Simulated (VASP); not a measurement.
Method: PBE GGA, VASP's PBE PAW potentials (set 64) (plane waves; VASP).

Input for VASP

**POSCAR**
```
Na2S
1
    0.0000000000     3.2540290000     3.2540290000
    3.2540290000     0.0000000000     3.2540290000
    3.2540290000     3.2540290000     0.0000000000
Na S
2 1
Direct
  0.2500000000   0.2500000000   0.2500000000
  0.7500000000   0.7500000000   0.7500000000
  0.0000000000   0.0000000000   0.0000000000
```

File KPOINTS:
```
Automatic mesh
0
Gamma
7 7 7
0 0 0
```

### INCAR
```
# general
SYSTEM  =  Na2S
PREC    =  Accurate
ENCUT   =  300   # plane-wave cut-off (eV)
LREAL   =  F   # projection in real space or not
LASPH   =  T   # aspherical one-centre terms
NBANDS  =  11

# electronic loop
EDIFF   =  1E-6
NELM    =  100   # most electronic steps
ALGO    =  Normal

# smearing
ISMEAR  =  0   # Gaussian
SIGMA   =  0.01   # width (eV)

# functional
GGA     =  PE   # PBE

# ions
ISIF    =  2

# output
LWAVE   =  F
LCHARG  =  F
```

POTCAR, in this order: Na_pv S (PBE.64 set). Program: vasp_std.

Output of the run:

**OSZICAR**
```
       N       E                     dE             d eps       ncg     rms          rms(c)
DAV:   1     0.120259568556E+03    0.12026E+03   -0.84902E+03   464   0.133E+03
DAV:   2     0.261274412658E+01   -0.11765E+03   -0.11589E+03   479   0.366E+02
DAV:   3    -0.102372604398E+02   -0.12850E+02   -0.11553E+02   522   0.107E+02
DAV:   4    -0.108031378624E+02   -0.56588E+00   -0.56580E+00   478   0.165E+01
DAV:   5    -0.108167409008E+02   -0.13603E-01   -0.13602E-01   509   0.279E+00    0.375E+00
DAV:   6    -0.100132776474E+02    0.80346E+00   -0.21558E+00   446   0.828E+00    0.311E+00
DAV:   7    -0.996006796955E+01    0.53210E-01   -0.32368E-01   558   0.325E+00    0.201E+00
DAV:   8    -0.996856457214E+01   -0.84966E-02   -0.22534E-02   449   0.170E+00    0.537E-01
DAV:   9    -0.996852238949E+01    0.42183E-04   -0.66129E-04   509   0.279E-01    0.429E-01
DAV:  10    -0.997088722087E+01   -0.23648E-02   -0.11677E-02   452   0.818E-01    0.275E-01
DAV:  11    -0.997047042579E+01    0.41680E-03   -0.11097E-03   470   0.270E-01    0.108E-01
DAV:  12    -0.997045406504E+01    0.16361E-04   -0.15318E-04   544   0.108E-01    0.126E-02
DAV:  13    -0.997045378338E+01    0.28166E-06   -0.19753E-05   483   0.357E-02    0.256E-03
DAV:  14    -0.997045380621E+01   -0.22828E-07   -0.91870E-07   358   0.764E-03
   1 F= -.99704538E+01 E0= -.99704538E+01  d E =-.412081E-16
```

File OUTCAR:
```
------------------------ aborting loop because EDIFF is reached ----------------------------------------
  FORCE on cell =-STRESS in cart. coord.  units (eV):
  Direction    XX          YY          ZZ          XY          YZ          ZX
  --------------------------------------------------------------------------------------
  Total        0.3214563      0.3214563      0.3214563      0.0000000      0.0000000     -0.0000000
  in kB        7.4737442      7.4737442      7.4737442      0.0000000      0.0000000     -0.0000000
  external PRESSURE =       7.4737442 kB  Pullay stress =       0.0000000 kB
  volume of cell :       68.91
      direct lattice vectors                 reciprocal lattice vectors
     0.000000000  3.254029000  3.254029000    -0.153655668  0.153655668  0.153655668
     3.254029000  0.000000000  3.254029000     0.153655668 -0.153655668  0.153655668
     3.254029000  3.254029000  0.000000000     0.153655668  0.153655668 -0.153655668
 POSITION                                       TOTAL-FORCE (eV/Angst)
 -----------------------------------------------------------------------------------
      1.62701      1.62701      1.62701         0.000000      0.000000      0.000000
      4.88104      4.88104      4.88104        -0.000000     -0.000000     -0.000000
      0.00000      0.00000      0.00000        -0.000000     -0.000000     -0.000000
 -----------------------------------------------------------------------------------
    total drift:                                0.000000      0.000000      0.000000
  FREE ENERGIE OF THE ION-ELECTRON SYSTEM (eV)
  ---------------------------------------------------
  free  energy   TOTEN  =        -9.9704538062 eV

  energy  without entropy=       -9.9704538062  energy(sigma->0) =       -9.97045381
```
(Selected blocks of OUTCAR.)

At this cut-off the stress carries a Pulay error, which pulls relaxed volumes low.

The structure comes from a computed database's Na2S entry; how it stands against other phases isn't given here. The cell was not relaxed at this level. The run is one of a series of settings (NBANDS = 11 against the base run), some of them coarse on purpose.
